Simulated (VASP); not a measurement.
Na3SF, 10 atoms in the cell. The typed cell holds 10 atoms: a = 4.527 Å, b = 6.275 Å, c = 6.308 Å, α = 89.79°, β = 90.17°, γ = 90.17°. 

```yaml
Program: VASP 6.6.1
Task: single point
Functional: PBE
Potentials_or_basis: VASP PAW PBE potentials, release 64 (Na_pv, S, F)
Cutoff: 520 eV
k_mesh: 4 × 2 × 2
Occupations: gaussian, width 0.1 eV
Spin: no spin polarisation
Dipole_correction: no
Further_INCAR_settings: ALGO = Normal; EDIFF = 1e-07; NBANDS = 45
```

Potentials or basis: VASP PAW PBE potentials, release 64 (Na_pv, S, F).

Launch:

```bash
$ cat potpaw_PBE.64/Na_pv/POTCAR potpaw_PBE.64/S/POTCAR potpaw_PBE.64/F/POTCAR > POTCAR
$ mpirun -np 1 vasp_std > vasp.out
```

Hardware: 1 thread of Oxide Virtual Turin-like Processor, with other jobs on the host.

How long does it take, and how much memory?

Run time: 63 s on 1 thread of Oxide Virtual Turin-like Processor, with other jobs on the host, peak memory 0.27 GiB. Counts: scf iterations 14, k points 12.
